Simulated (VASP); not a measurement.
# BIr (Pm-3m) in VASP: a series of runs

The runs below take BIr through single point, relaxation of cell and atoms, with PBEsol.

Everything below comes from runs of VASP 6.6.1. Logs are shortened: lines on timing, memory, paths and dates and some standing lists are left out, and cuts for length are marked.

**1. The cell of the first run**

The structure is cubic, space group Pm-3m (No. 221). Conventional cell: a = 2.736 Å, b = 2.736 Å, c = 2.736 Å, α = 90.00°, β = 90.00°, γ = 90.00°. B (site symmetry m-3m) has 8 Ir at 2.37 Å and 6 B at 2.74 Å within 3.1 Å. Within 3.1 Å of Ir (site symmetry m-3m) lie 8 B at 2.37 Å and 6 Ir at 2.74 Å.

**2. Single point, PBEsol**

INCAR reads:

```
SYSTEM = BIr
PREC     = Accurate       ! precision mode
ENCUT    = 500            ! plane-wave cutoff, eV
EDIFF    = 1E-6           ! SCF threshold, eV
ISMEAR   = -1             ! smearing method
SIGMA    = 0.05           ! smearing width, eV
LREAL    = .False.        ! projectors in reciprocal space
LASPH    = .True.         ! aspherical terms in the spheres
NELM     = 120            ! most SCF steps
ALGO     = Normal         ! electronic algorithm
ISIF     = 2              ! what is computed and relaxed
LWAVE    = .False.        ! write WAVECAR
LCHARG   = .False.        ! write CHGCAR
GGA      = PS             ! functional
NBANDS   = 13             ! bands
GGA_COMPAT= .False.
```

KPOINTS reads:

```
regular mesh
0
Gamma
  10 10 10
  0 0 0
```

POSCAR reads:

```
BIr
1.0
    2.7359300000      0.0000000000      0.0000000000
    0.0000000000      2.7359300000      0.0000000000
    0.0000000000      0.0000000000      2.7359300000
B Ir
1 1
Direct
    0.5000000000      0.5000000000      0.5000000000
    0.0000000000      0.0000000000      0.0000000000
```

Potentials or basis: VASP PAW PBE potentials, release 64 (B, Ir).

The run is started by

```
$ cat potpaw_PBE.64/B/POTCAR potpaw_PBE.64/Ir/POTCAR > POTCAR
$ mpirun -np 1 vasp_std > vasp.out
```

OUTCAR:

```text
SYSTEM = BIr
   PREC = Accurate
   ENCUT = 500
   EDIFF = 1E-6
   ISMEAR = -1
   LREAL = .False.
   LASPH = .True.
   NELM = 120
   ISIF = 2
   GGA = PS

 ion  position               nearest neighbor table
   1  0.500  0.500  0.500-   2 2.37   2 2.37   2 2.37   2 2.37   2 2.37   2 2.37   2 2.37   2 2.37

   2  0.000  0.000  0.000-   1 2.37   1 2.37   1 2.37   1 2.37   1 2.37   1 2.37   1 2.37   1 2.37

  LATTYP: Found a simple cubic cell.
 ALAT       =     2.7359300000

  Lattice vectors:

 A1 = (   2.7359300000,   0.0000000000,   0.0000000000)
 A2 = (   0.0000000000,   2.7359300000,   0.0000000000)
 A3 = (   0.0000000000,   0.0000000000,   2.7359300000)

Analysis of symmetry for initial positions (statically):
=====================================================================
 Subroutine PRICEL returns:
 Original cell was already a primitive cell.

 Routine SETGRP: Setting up the symmetry group for a
 simple cubic supercell.

 Subroutine GETGRP returns: Found 48 space group operations
 (whereof 48 operations were pure point group operations)
 out of a pool of 48 trial point group operations.

The static configuration has the point symmetry O_h .

Analysis of symmetry for dynamics (positions and initial velocities):
=====================================================================
 Subroutine PRICEL returns:
 Original cell was already a primitive cell.

 Routine SETGRP: Setting up the symmetry group for a
 simple cubic supercell.

 Subroutine GETGRP returns: Found 48 space group operations
 (whereof 48 operations were pure point group operations)
 out of a pool of 48 trial point group operations.

The dynamic configuration has the point symmetry O_h .

 Subroutine INISYM returns: Found 48 space group operations
 (whereof 48 operations are pure point group operations),
 and found     1 'primitive' translations

----------------------------------------------------------------------------------------

                                     Primitive cell

  volume of cell :      20.4793

  direct lattice vectors                    reciprocal lattice vectors
     2.735930000  0.000000000  0.000000000     0.365506427  0.000000000  0.000000000
     0.000000000  2.735930000  0.000000000     0.000000000  0.365506427  0.000000000
     0.000000000  0.000000000  2.735930000     0.000000000  0.000000000  0.365506427

  length of vectors
     2.735930000  2.735930000  2.735930000     0.365506427  0.365506427  0.365506427

  position of ions in fractional coordinates (direct lattice)
     0.500000000  0.500000000  0.500000000
     0.000000000  0.000000000  0.000000000

  ion indices of the primitive-cell ions
   primitive index   ion index
                 1           1
                 2           2

----------------------------------------------------------------------------------------

 KPOINTS: regular mesh

Automatic generation of k-mesh.
 Grid dimensions read from file:
 generate k-points for:   10   10   10

 Generating k-lattice:

  Cartesian coordinates                     Fractional coordinates (reciprocal lattice)
     0.036550643  0.000000000  0.000000000     0.100000000  0.000000000  0.000000000
     0.000000000  0.036550643  0.000000000     0.000000000  0.100000000  0.000000000
     0.000000000  0.000000000  0.036550643     0.000000000  0.000000000  0.100000000

  Length of vectors
     0.036550643  0.036550643  0.036550643

  Shift w.r.t. Gamma in fractional coordinates (k-lattice)
     0.000000000  0.000000000  0.000000000

 Subroutine IBZKPT returns following result:
 ===========================================

 Found     56 irreducible k-points:

 Following reciprocal coordinates:
            Coordinates               Weight
  0.000000  0.000000  0.000000      1.000000
  0.100000  0.000000  0.000000      6.000000
  0.200000  0.000000  0.000000      6.000000
  0.300000  0.000000  0.000000      6.000000
  0.400000  0.000000  0.000000      6.000000
  0.500000  0.000000  0.000000      3.000000
[... 16 lines left out ...]
  0.200000  0.100000  0.100000     24.000000
  0.300000  0.100000  0.100000     24.000000
 [... further k-points ...]
   k-points           NKPTS =     56   k-points in BZ     NKDIM =     56   number of bands    NBANDS=     13
   number of dos      NEDOS =    301   number of ions     NIONS =      2
   total plane-waves  NPLWV =   8000
   dimension x,y,z NGX =    20 NGY =   20 NGZ =   20
   dimension x,y,z NGXF=    40 NGYF=   40 NGZF=   40
   ions per type =               1   1
   NGX,Y,Z   is equivalent  to a cutoff of  12.15, 12.15, 12.15 a.u.
   NGXF,Y,Z  is equivalent  to a cutoff of  24.31, 24.31, 24.31 a.u.
 SYSTEM =  BIr
   PREC   = accura    normal or accurate (medium, high low for compatibility)
   ISTART =      0    job   : 0-new  1-cont  2-samecut
   ICHARG =      2    charge: 1-file 2-atom 10-const
   ISPIN  =      1    spin polarized calculation?
   LNONCOLLINEAR =      F non collinear calculations
   LSORBIT =      F    spin-orbit coupling
   LASPH  =      T    aspherical Exc in radial PAW
   ENCUT  =  500.0 eV  36.75 Ry    6.06 a.u.   4.99  4.99  4.99*2*pi/ulx,y,z
   NELM   =    120;   NELMIN=  2; NELMDL= -5     # of ELM steps
   EDIFF  = 0.1E-05   stopping-criterion for ELM
   LREAL  =      F    real-space projection
   EDIFFG = 0.1E-04   stopping-criterion for IOM
   NSW    =      0    number of steps for IOM
   IBRION =     -1    ionic relax: 0-MD 1-quasi-New 2-CG
   NFREE  =      0    steps in history (QN), initial steepest desc. (CG)
   ISIF   =      2    stress and relaxation
   ISYM   =      2    0-nonsym 1-usesym 2-fastsym
   POTIM  = 0.5000    time-step for ionic-motion
   TEBEG  =    0.0;   TEEND  =   0.0 temperature during run
   PSTRESS=    0.0 pullay stress
   NELECT =      12.0000    total number of electrons
   NUPDOWN=      -1.0000    fix difference up-down
   EMIN   =  10.00;   EMAX   =-10.00  energy-range for DOS
   EFERMI =   0.00;   METHOD = LEGACY
   ISMEAR =    -1;   SIGMA  =   0.05  broadening in eV -4-tet -1-fermi 0-gaus
   EFERMI_NEDOS =   21; number of points for ismear=-14 and -15
   IALGO  =     38    algorithm
   IMIX   =      4    mixing-type and parameters
     AMIX     =   0.40;   BMIX     =  1.00
     AMIX_MAG =   1.60;   BMIX_MAG =  1.00
  volume/ion in A,a.u.               =      10.24        69.10
  Fermi-wavevector in a.u.,A,eV,Ry     =   1.369925  2.588784 25.533995  1.876696
  Thomas-Fermi vector in A             =   2.495757
   LORBIT       =      0    0 simple, 1 ext, 2 COOP (PROOUT), +10 PAW based schemes
   GGA     = PS    functional components
   LHFCALC =     F    Hartree Fock is set to
   AEXX    =    0.0000 exact exchange contribution
   IVDW    =     0    specifies the selected vdW correction
   LEPSILON=     F    determine dielectric tensor
   LRPA    =     F    only Hartree local field effects (RPA)
 non-spin polarized calculation
  energy-cutoff  :      500.00
  volume of cell :       20.48
 maximum number of plane-waves:       552
 NGX is ok and might be reduce to    20
   NGX =  9   NGY =  9   NGZ =  9

 number of electron      11.9999998 magnetization

 Free energy of the ion-electron system (eV)
  ---------------------------------------------------
  ext. energy  EPLUGINS =         0.00000000
  ---------------------------------------------------
  free energy    TOTEN  =       -16.66634334 eV

  energy without entropy =      -16.66316717  energy(sigma->0) =      -16.66475525

 E-fermi :  10.4819     XC(G=0): -13.6796

 val. band max:       10.4574444000   @ k =   0.5000   0.3000   0.3000
 cond. band min:      10.5331788426   @ k =   0.3000   0.0000   0.0000
 fundamental gap:      0.0757344426
 Fermi energy:        10.4819210147

 k-point     1 :       0.0000    0.0000    0.0000
  band No.  band energies     occupation
      1      -3.8335      2.00000
      2       3.5767      2.00000
      3       3.5767      2.00000
      4       9.2969      2.00000
      5       9.2969      2.00000
      6       9.2969      2.00000
      7      12.0487      0.00000
      8      12.0487      0.00000
      9      12.0487      0.00000
     10      20.6132      0.00000
     11      26.0605      0.00000
     12      26.0605      0.00000
     13      33.1770      0.00000

 k-point     2 :       0.1000    0.0000    0.0000
  band No.  band energies     occupation
      1      -3.6016      2.00000
      2       3.6460      2.00000
      3       3.6801      2.00000
      4       8.6464      2.00000
      5       8.6464      2.00000
      6       9.3254      2.00000
      7      11.5635      0.00000
      8      12.8156      0.00000
      9      12.8156      0.00000
     10      20.9189      0.00000
     11      25.1429      0.00000
     12      26.5600      0.00000
     13      32.3623      0.00000

 k-point     3 :       0.2000    0.0000    0.0000
  band No.  band energies     occupation
      1      -2.9373      2.00000
      2       3.7964      2.00000
      3       3.8339      2.00000
      4       7.5712      2.00000
      5       7.5712      2.00000
      6       9.4008      2.00000
      7      10.7248      0.01543
      8      14.2482      0.00000
      9      14.2482      0.00000
     10      21.3961      0.00000
     11      23.3772      0.00000
     12      27.5861      0.00000
     13      29.8818      0.00000

 k-point     4 :       0.3000    0.0000    0.0000
  band No.  band energies     occupation
      1      -1.9231      2.00000
      2       3.4188      2.00000
      3       4.0806      2.00000
      4       6.6570      2.00000
      5       6.6570      2.00000
      6       9.4959      2.00000
      7      10.5332      0.52805
      8      15.7591      0.00000
      9      15.7591      0.00000
     10      21.7178      0.00000
     11      21.7392      0.00000
     12      26.9214      0.00000
     13      27.4440      0.00000

 k-point     5 :       0.4000    0.0000    0.0000
  band No.  band energies     occupation
      1      -0.6779      2.00000
      2       2.3731      2.00000
      3       4.2937      2.00000
      4       6.0655      2.00000
      5       6.0655      2.00000
      6       9.5744      2.00000
      7      11.1288      0.00000
      8      17.0646      0.00000
      9      17.0646      0.00000
     10      20.6257      0.00000
     11      22.0557      0.00000
     12      24.7157      0.00000
     13      25.5366      0.00000
[... 257 lines left out ...]
 k-point    22 :       0.1000    0.1000    0.1000
  band No.  band energies     occupation
      1      -3.1463      2.00000
      2       3.8535      2.00000
      3       3.8535      2.00000
      4       7.6701      2.00000
      5       8.4108      2.00000
      6       8.4108      2.00000
      7      12.6867      0.00000
      8      12.6867      0.00000
      9      13.3073      0.00000
     10      21.4537      0.00000
     11      25.7041      0.00000
     12      25.7041      0.00000
     13      30.4533      0.00000

 k-point    23 :       0.2000    0.1000    0.1000
  band No.  band energies     occupation
      1      -2.5022      2.00000
      2       4.0070      2.00000
      3       4.0414      2.00000
      4       6.9432      2.00000
      5       7.2867      2.00000
      6       8.5544      2.00000
      7      11.7785      0.00000
      8      14.1280      0.00000
      9      14.1339      0.00000
     10      21.5942      0.00000
     11      24.3114      0.00000
     12      27.1892      0.00000
     13      28.9523      0.00000

 k-point    24 :       0.3000    0.1000    0.1000
  band No.  band energies     occupation
      1      -1.5251      2.00000
      2       3.5336      2.00000
      3       4.3046      2.00000
      4       6.3066      2.00000
      5       6.6461      2.00000
      6       8.7769      2.00000
      7      11.1620      0.00000
      8      15.0978      0.00000
      9      15.5945      0.00000
     10      21.2675      0.00000
     11      22.9643      0.00000
     12      26.3810      0.00000
     13      27.2691      0.00000

 [... further k-points ...]

------------------------ aborting loop because EDIFF is reached ----------------------------------------

  FORCE on cell =-STRESS in cart. coord.  units (eV):
  Direction    XX          YY          ZZ          XY          YZ          ZX
  --------------------------------------------------------------------------------------
  -------------------------------------------------------------------------------------
  Total       -0.9211216     -0.9211216     -0.9211216      0.0000000     -0.0000000      0.0000000
  in kB      -72.0630468    -72.0630468    -72.0630468      0.0000000     -0.0000000      0.0000000
  external PRESSURE =     -72.0630468 kB  Pullay stress =       0.0000000 kB

 VOLUME and BASIS-vectors are now :
 -----------------------------------------------------------------------------
  energy-cutoff  :      500.00
  volume of cell :       20.48
      direct lattice vectors                 reciprocal lattice vectors
     2.735930000  0.000000000  0.000000000     0.365506427  0.000000000  0.000000000
     0.000000000  2.735930000  0.000000000     0.000000000  0.365506427  0.000000000
     0.000000000  0.000000000  2.735930000     0.000000000  0.000000000  0.365506427

 POSITION                                       TOTAL-FORCE (eV/Angst)
 -----------------------------------------------------------------------------------
      1.36797      1.36797      1.36797         0.000000      0.000000      0.000000
      0.00000      0.00000      0.00000         0.000000      0.000000      0.000000
 -----------------------------------------------------------------------------------
    total drift:                                0.000000      0.000000      0.000000

  FREE ENERGIE OF THE ION-ELECTRON SYSTEM (eV)
  ---------------------------------------------------
  free  energy   TOTEN  =       -16.6663433390 eV

  energy  without entropy=      -16.6631671704  energy(sigma->0) =      -16.66475525
```

Wall time 7.1 s (1 thread of Intel Xeon Platinum 8559C (Emerald Rapids), shared host); peak memory 0.13 GiB.

Results:

```yaml
Free_energy: -16.6663 eV
Pressure: -7.2 GPa
Band_gap_on_the_k_mesh: zero (bands 6 and 7 overlap by 0.92 eV)
```

Levels at points of the mesh, in eV from the Fermi level:
```
           k point  band 3  band 4  band 5  band 6  band 7  band 8  band 9  band 10
(0.00, 0.00, 0.00)   -6.91   -1.19   -1.19   -1.19    1.57    1.57    1.57    10.13
(0.50, 0.00, 0.00)   -6.10   -4.62   -4.62   -0.88    1.07    7.17    7.17     9.75
(0.50, 0.50, 0.00)   -4.55   -4.55   -3.12   -3.12    0.70    3.73    3.97     5.58
(0.50, 0.50, 0.50)   -8.71   -2.95    0.86    0.86    5.16    5.16    5.16     6.79
```

Caveat: the cell stands under tension; the PAW data sets were made with another functional, which shifts forces and pressure a little; spin-orbit coupling is left out, which moves the levels of the heavy elements.

[end of part 1 of 2]
